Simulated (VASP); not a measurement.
**Sc2CS2: single point with PBE+D3(BJ)**

Sc2CS2, a slab with vacuum:

```
CELL_PARAMETERS angstrom
3.46626 0.00000 0.00000
-1.73313 3.00187 0.00000
0.00000 0.00000 36.32043
ATOMIC_POSITIONS crystal
Sc 0.33333 0.66667 0.50477
Sc 0.66667 0.33333 0.43134
C 0.00000 0.00000 0.46806
S 0.66667 0.33333 0.54511
S 0.33333 0.66667 0.39100
```

The cell was built by a generator and needn't be a form met in nature.

| Item | Value |
| --- | --- |
| Program | VASP 6.6.1 |
| Task | single point |
| Functional | PBE |
| Dispersion | D3(BJ) |
| Potentials or basis | VASP PAW PBE potentials, release 64 (Sc_sv, C, S) |
| Cutoff | 520 eV |
| k mesh | 12 × 12 × 1 |
| Occupations | gaussian, width 0.1 eV |
| Spin | no spin polarisation |

The largest force is 0.034 eV/Å. The band gap on the k mesh is none (metal or under the smearing width) and the dispersion energy per atom is -0.269 eV.

Forces on the atoms (eV/Å):
```
Sc   0.000  0.000 -0.001
Sc   0.000  0.000  0.001
C    0.000  0.000  0.000
S    0.000  0.000  0.034
S    0.000  0.000 -0.034
```

Levels at points of the mesh, in eV from the Fermi level:
```csv
k point,band 16,band 17,band 18,band 19,band 20,band 21,band 22,band 23
"(0.00, 0.00, 0.00)",-0.17,-0.17,0.68,1.38,1.38,3.12,3.12,3.46
"(0.50, 0.00, 0.00)",-1.00,-0.97,-0.62,-0.11,0.21,1.84,3.87,4.81
```

It took 8.6 min on 1 thread of Intel(R) Xeon(R) Platinum 8488C (Sapphire Rapids), with other jobs on the host, peak memory 0.6 GiB.
